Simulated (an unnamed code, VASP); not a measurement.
# GeH in two plane-wave programs, part 2 of 2

Aim: how closely do two programs agree when they are given the same cell, functional and k mesh? Of the first pair: The structure shown is the start of the unnamed-code relaxation below; VASP solves that cell, so the two are compared at the walk's first step.

VASP 6.6.1 and the unnamed code.

So far: Starting point; the unnamed code: relaxation, LDA; VASP: single point, LDA, start cell, pair 1.

**3. VASP: single point, LDA, start cell, pair 1 (continued)**

Level of this step: LDA; plane waves and PAW (Ge_d, H) (VASP).

Numbers of over 12 decimals in the logs are rounded to 6 here.

OUTCAR, selected parts (step 3):

```text
ion  position               nearest neighbor table
   1  0.333  0.667  0.511-   3 1.49   2 2.40   2 2.40   2 2.40
   2  0.667  0.333  0.489-   4 1.49   1 2.40   1 2.40   1 2.40
   3  0.333  0.667  0.554-   1 1.49
   4  0.667  0.333  0.446-   2 1.49

  LATTYP: Found a hexagonal cell.
 ALAT       =     3.9192000000
 C/A-ratio  =     8.8793631353

 Subroutine GETGRP returns: Found 12 space group operations
 (whereof 12 operations were pure point group operations)

The static configuration has the point symmetry D_3d.

 Found      7 irreducible k-points:

   k-points           NKPTS =      7   k-points in BZ     NKDIM =      7   number of bands    NBANDS=     21

   dimension x,y,z NGX =    28 NGY =   28 NGZ =  240
   dimension x,y,z NGXF=    56 NGYF=   56 NGZF=  480

   ENCUT  =  410.0 eV  30.13 Ry    5.49 a.u.   6.47  6.47 57.45*2*pi/ulx,y,z

   NELECT =      30.0000    total number of electrons

 k-points in reciprocal lattice and weights: Automatic mesh
   0.00000000  0.00000000  0.00000000       0.028
   0.16666667  0.00000000  0.00000000       0.167
   0.33333333  0.00000000  0.00000000       0.167
   0.50000000  0.00000000  0.00000000       0.083
   0.16666667  0.16666667  0.00000000       0.167
   0.33333333  0.16666667  0.00000000       0.333
   0.33333333  0.33333333  0.00000000       0.056

 dipolmoment           0.000000      0.000000      0.000000 electrons x Angstroem

 average (electrostatic) potential at core
       1 -83.2046       2 -83.2046       3 -40.2643       4 -40.2643

 E-fermi :  -2.9655

 k-point     1 :       0.0000    0.0000    0.0000
  band No.  band energies     occupation
    ...
     11     -15.4781      2.00000
     12     -10.5589      2.00000
     13      -6.6264      2.00000
     14      -3.7020      2.00000
     15      -3.7020      2.00000
     16      -2.2290      0.00000
     17      -0.1668      0.00000
     18       0.4250      0.00000
     19       0.4250      0.00000
     20       0.4556      0.00000
    ...

 k-point     2 :       0.1667    0.0000    0.0000
  band No.  band energies     occupation
    ...
     11     -15.1700      2.00000
     12     -10.5467      2.00000
     13      -6.6390      2.00000
     14      -5.8472      2.00000
     15      -4.2892      2.00000
     16      -1.1632      0.00000
     17       0.1015      0.00000
     18       0.3814      0.00000
     19       1.2120      0.00000
     20       1.3436      0.00000
    ...

 k-point     3 :       0.3333    0.0000    0.0000
  band No.  band energies     occupation
    ...
     11     -14.3007      2.00000
     12     -10.9737      2.00000
     13      -7.5668      2.00000
     14      -6.7325      2.00000
     15      -5.0838      2.00000
     16      -1.7145      0.00000
     17       0.1837      0.00000
     18       0.7711      0.00000
     19       1.6315      0.00000
     20       2.3498      0.00000
    ...

  Total        0.1974984      0.1974984      1.9145818      0.0000000      0.0000000      0.0000000
  in kB        0.6835487      0.6835488      6.6264321      0.0000000      0.0000000      0.0000000
  external PRESSURE =       2.6645098 kB  Pullay stress =       0.0000000 kB

  energy-cutoff  :      410.00
  volume of cell :      462.92
      direct lattice vectors                 reciprocal lattice vectors
     3.919200000  0.000000000  0.000000000     0.255154113  0.147313286  0.000000000
    -1.959600000  3.394127000  0.000000000     0.000000000  0.294626571  0.000000000
     0.000000000  0.000000000 34.800000000     0.000000000  0.000000000  0.028735632

 POSITION                                       TOTAL-FORCE (eV/Angst)
 -----------------------------------------------------------------------------------
     -0.00000      2.26275     17.80000         0.000000     -0.000000     -1.103648
      1.95960      1.13138     17.00000        -0.000000      0.000000      1.103648
     -0.00000      2.26275     19.29290         0.000000      0.000000      0.792410
      1.95960      1.13138     15.50710         0.000000     -0.000000     -0.792410
 -----------------------------------------------------------------------------------
    total drift:                                0.000000      0.000000      0.000000

  FREE ENERGIE OF THE ION-ELECTRON SYSTEM (eV)
  ---------------------------------------------------
  free  energy   TOTEN  =       -16.6643214819 eV

  energy  without entropy=      -16.6643214819  energy(sigma->0) =      -16.66432148

 vacuum level on the upper side and lower side of the slab         0.933         0.933

 total charge
# of ion       s       p       d       tot
------------------------------------------
    1        1.108   1.427  10.043  12.579
    2        1.108   1.427  10.043  12.579
    3        0.539   0.015   0.000   0.554
    4        0.539   0.015   0.000   0.554
--------------------------------------------------
tot          3.295   2.884  20.086  26.266

[... 3 further parts left out ...]
```

The gap is read on the k-mesh alone, so it is an upper bound where the band edges lie off the mesh.

**4. Differences**

Known differences besides the potentials themselves: the two LDA forms differ slightly; the unnamed code cuts the interaction across the vacuum, VASP repeats the sheet with a dipole correction (LDIPOL); the cutoff is 420 eV in the unnamed code and 410 eV in VASP; VASP's log shows a relativistic correction to its local exchange, the unnamed code's none. Total energies have different zeros and are not compared.

Forces (eV/Å; atoms numbered as in POSCAR):

```
atom       unnamed x, y, z          VASP x, y, z
 Ge1  0.000, 0.000, -1.086  0.000, 0.000, -1.104
 Ge2   0.000, 0.000, 1.086   0.000, 0.000, 1.104
  H3   0.000, 0.000, 0.755   0.000, 0.000, 0.792
  H4  0.000, 0.000, -0.755  0.000, 0.000, -0.792
```

The forces differ by 17 meV/Å r.m.s., which is 3.1 % of the r.m.s. force of 0.555 eV/Å (both taken over all components). Where the cell holds vacuum, a pressure given here is an average over it and none of the material.

**5. The unnamed code: relaxation, LDA**

This run makes the geometry at which the two programs are then compared.

The structure compared here is the end of the unnamed-code relaxation.

This is the run of step 2 again, met here at its other cell.

**6. VASP: single point, LDA, relaxed cell, pair 2**

The same cell, functional (in two slightly different forms), mesh and smearing now go to VASP, with its own data sets.

INCAR

```
SYSTEM = GeH
PREC = Accurate
ENCUT = 410
EDIFF = 1E-06
NELM = 120
ISMEAR = -1
SIGMA = 0.02
LREAL = .FALSE.
ALGO = Normal
GGA = CA
NBANDS = 21
LORBIT = 11
LWAVE = .FALSE.
LCHARG = .FALSE.
ISIF = 2
LDIPOL = .TRUE.
IDIPOL = 3
DIPOL = 0.5 0.5 0.5
LVHAR = .TRUE.
LASPH = .TRUE.
GGA_COMPAT = .FALSE.
EFERMI = MIDGAP
NELMDL = -8
```

POSCAR

```
GeH
1.0
    3.9656224036      0.0000000000      0.0000000000
   -1.9828112018      3.4343297434      0.0000000000
    0.0000000000      0.0000000000     34.8000000000
Ge H
2 2
Direct
    0.3333333333      0.6666666667      0.5104970702
    0.6666666667      0.3333333333      0.4895029298
    0.3333333333      0.6666666667      0.5547694452
    0.6666666667      0.3333333333      0.4452305548
```

KPOINTS

```
Automatic mesh
0
Gamma
6 6 1
0 0 0
```

The projector-augmented-wave data sets are Ge_d and H (LDA family, release 64).

The run is started by

```sh
mpirun -np 1 vasp_std
```

The program printed:

```text
[... set-up lines as in an earlier step ...]
 entering main loop
       N       E                     dE             d eps       ncg     rms          rms(c)
DAV:   1     0.153170444279E+03    0.15317E+03   -0.13288E+04   350   0.112E+03
DAV:   2    -0.352503750814E+00   -0.15352E+03   -0.15013E+03   433   0.248E+02
DAV:   3    -0.165794621520E+02   -0.16227E+02   -0.16184E+02   349   0.105E+02
DAV:   4    -0.174473123799E+02   -0.86785E+00   -0.86718E+00   402   0.284E+01
[...]
DAV:  24    -0.167175720271E+02   -0.10251E-05   -0.19293E-08   285   0.179E-03    0.311E-04
DAV:  25    -0.167175739697E+02   -0.19425E-05   -0.32964E-08   256   0.103E-03    0.580E-05
DAV:  26    -0.167175741340E+02   -0.16437E-06   -0.44418E-09   238   0.742E-04
   1 F= -.16717574E+02 E0= -.16717574E+02  d E =-.176961E-14
```

OUTCAR, selected parts (step 6):

```text
  Total       -0.1294229     -0.1294229     -0.0840188      0.0000000      0.0000000     -0.0000000
  in kB       -0.4375112     -0.4375112     -0.2840237      0.0000000      0.0000000     -0.0000000
  external PRESSURE =      -0.3863487 kB  Pullay stress =       0.0000000 kB

 POSITION                                       TOTAL-FORCE (eV/Angst)
 -----------------------------------------------------------------------------------
     -0.00000      2.28955     17.76530        -0.000000     -0.000000     -0.011727
      1.98281      1.14478     17.03470         0.000000      0.000000      0.011727
     -0.00000      2.28955     19.30598        -0.000000      0.000000      0.030934
      1.98281      1.14478     15.49402        -0.000000      0.000000     -0.030934
 -----------------------------------------------------------------------------------
    total drift:                                0.000000      0.000000      0.000000

  FREE ENERGIE OF THE ION-ELECTRON SYSTEM (eV)
  ---------------------------------------------------
  free  energy   TOTEN  =       -16.7175741340 eV

  energy  without entropy=      -16.7175741340  energy(sigma->0) =      -16.71757413

[... 1 part as in an earlier step ...]

[... 2 further parts left out ...]
[key lines of the parts left out:]
E-fermi :  -3.4106
```

**7. Comparison**

Both answers:

```
              quantity  unnamed  VASP  difference
gap on the k mesh (eV)   1.245  1.270      -0.025
```

The largest component of a force difference here is 32 meV/Å. A gap on the mesh is an upper bound, since the band edges may lie between its points. Where the cell holds vacuum, a pressure given here is an average over it and none of the material.

**8. Summary of results**

```yaml
r_m_s_force_difference_single_point_lda_start_cell_pair_1: 3.1 % of the r.m.s. force
r_m_s_force_difference_single_point_lda_relaxed_cell_pair_2: 14 meV/Å
```

**Reading.** The r.m.s. force difference is 14 meV/Å (single point, LDA, relaxed cell, pair 2), beyond the 12 meV/Å picked in this series as the mark of a large difference. What causes the difference of the single point, LDA, start cell, pair 1 pair stays open here. What causes the difference of the single point, LDA, relaxed cell, pair 2 pair stays open here. Such differences can come from data sets, numerical settings and the points named under the comparisons, not from the functional's error against experiment.

[Lines on the potential files, build, host, timing and source positions are cut from VASP's logs without a mark.]

[Logs are printed without paths, hosts, clocks, repeated set-up lines and the standing remarks that a program may print on its own settings, such as how far it seeks lower states.]

[Hosts, paths, dates, database ids (printed as entryN), source tags and the programs' standing remarks are cut or masked in the printed files.]

[VASP runs that did not converge can be left out without a line of their own.]
